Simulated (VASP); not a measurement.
All values below come from PBE GGA, VASP's PBE PAW potentials (set 64) (plane waves; VASP 6.6.1).

The input files of a VASP run:

POSCAR:
```
Cs
1
   -3.0100520000     2.9596220000     3.0152290000
    3.0100520000    -2.9596220000     3.0152290000
    3.0100520000     2.9596220000    -3.0152290000
Cs
1
Direct
  0.0000000000   0.0000000000   0.0000000000
```

### INCAR
```
SYSTEM  =  Cs
PREC  =  Accurate; ENCUT  =  400; LREAL  =  .FALSE.
LASPH  =  .TRUE.; NELECT  =  8.5
EDIFF  =  1E-6; NELM  =  100; ALGO  =  Normal
LMAXMIX  =  4
ISMEAR  =  0; SIGMA  =  0.05
GGA  =  PE
ISIF  =  2
LWAVE  =  .FALSE.; LCHARG  =  .FALSE.
```

### KPOINTS
```
Automatic mesh
0
Gamma
8 8 8
0 0 0
```

POTCAR, in this order: Cs_sv (PBE.64 set). Program: vasp_std.

The run wrote:

**OUTCAR**
```
 ion  position               nearest neighbor table
   1  0.000  0.000  0.000-
  LATTYP: Found a body centered orthorhombic cell.
 ALAT       =     5.9192440000
 B/A-ratio  =     1.0170393381
 C/A-ratio  =     1.0187885480
 Subroutine PRICEL returns:
 Original cell was already a primitive cell.
 Subroutine GETGRP returns: Found  8 space group operations
The static configuration has the point symmetry D_2h.
The dynamic configuration has the point symmetry D_2h.
 Subroutine INISYM returns: Found  8 space group operations
 Subroutine IBZKPT returns following result:
 Found     95 irreducible k-points:

 Following reciprocal coordinates:
            Coordinates               Weight
  0.000000  0.000000  0.000000      1.000000
  0.125000 -0.000000  0.000000      4.000000
  0.250000 -0.000000  0.000000      4.000000
  0.375000  0.000000  0.000000      4.000000
  0.500000 -0.000000  0.000000      2.000000
  0.000000  0.125000  0.000000      4.000000
  0.125000  0.125000  0.000000      8.000000
  0.250000  0.125000  0.000000      8.000000
  0.375000  0.125000  0.000000      8.000000
  0.500000  0.125000  0.000000      8.000000
 -0.375000  0.125000  0.000000      8.000000
 -0.250000  0.125000 -0.000000      8.000000
 -0.125000  0.125000 -0.000000      4.000000
  0.000000  0.250000  0.000000      4.000000
  0.125000  0.250000  0.000000      8.000000
  0.250000  0.250000  0.000000      8.000000
  0.375000  0.250000  0.000000      8.000000
  0.500000  0.250000  0.000000      8.000000
 -0.375000  0.250000  0.000000      8.000000
 -0.250000  0.250000 -0.000000      4.000000
 -0.125000  0.250000 -0.000000      8.000000
  0.000000  0.375000  0.000000      4.000000
  0.125000  0.375000  0.000000      8.000000
...
```

**OSZICAR**
```
       N       E                     dE             d eps       ncg     rms          rms(c)
DAV:   1     0.472160709352E+02    0.47216E+02   -0.25597E+03  1520   0.628E+02
DAV:   2     0.269227394252E+01   -0.44524E+02   -0.44011E+02  1992   0.112E+02
DAV:   3    -0.102869264277E+01   -0.37210E+01   -0.37197E+01  1568   0.395E+01
DAV:   4    -0.107074950144E+01   -0.42057E-01   -0.42056E-01  2840   0.507E+00
DAV:   5    -0.107077696347E+01   -0.27462E-04   -0.27462E-04  1864   0.766E-02    0.505E-01
DAV:   6    -0.118004263303E+01   -0.10927E+00   -0.67208E-02  2184   0.120E+00    0.784E-02
DAV:   7    -0.118027996622E+01   -0.23733E-03   -0.81505E-04  2136   0.157E-01    0.547E-02
DAV:   8    -0.118056887314E+01   -0.28891E-03   -0.10222E-03  2000   0.182E-01    0.177E-02
DAV:   9    -0.118058750172E+01   -0.18629E-04   -0.20129E-05  2560   0.238E-02    0.133E-02
DAV:  10    -0.118057961001E+01    0.78917E-05   -0.31970E-05  2208   0.330E-02    0.182E-03
DAV:  11    -0.118057986264E+01   -0.25263E-06   -0.16959E-07  2160   0.273E-03
   1 F= -.11805799E+01 E0= -.11798416E+01  d E =-.147657E-02
```

### OUTCAR
```
------------------------ aborting loop because EDIFF is reached ----------------------------------------
  FORCE on cell =-STRESS in cart. coord.  units (eV):
  Direction    XX          YY          ZZ          XY          YZ          ZX
  --------------------------------------------------------------------------------------
  Total       -1.2430424     -1.2375763     -1.2434723      0.0000000      0.0000000      0.0000000
  in kB      -18.5355720    -18.4540639    -18.5419827      0.0000000      0.0000000      0.0000000
  external PRESSURE =     -18.5105396 kB  Pullay stress =       0.0000000 kB
  volume of cell :      107.45
      direct lattice vectors                 reciprocal lattice vectors
    -3.010052000  2.959622000  3.015229000     0.000000000  0.168940493  0.165824884
     3.010052000 -2.959622000  3.015229000     0.166110087  0.000000000  0.165824884
     3.010052000  2.959622000 -3.015229000     0.166110087  0.168940493  0.000000000
 POSITION                                       TOTAL-FORCE (eV/Angst)
 -----------------------------------------------------------------------------------
      0.00000      0.00000      0.00000        -0.000000     -0.000000      0.000000
 -----------------------------------------------------------------------------------
    total drift:                               -0.000000      0.000000      0.000000
  FREE ENERGIE OF THE ION-ELECTRON SYSTEM (eV)
  ---------------------------------------------------
  free  energy   TOTEN  =        -1.1805798626 eV

  energy  without entropy=       -1.1791032914  energy(sigma->0) =       -1.17984158
```
(Selected blocks of OUTCAR.)

The cell is charged, with a uniform compensating background.

The compound is Cs in the bcc structure. The cell was not relaxed at this level, and the lattice is slightly strained from cubic to body-centred orthorhombic. The run is one of a series of settings (ISMEAR = 0, NELECT = 8.5, SIGMA = 0.05 against the base run), some of them coarse on purpose.
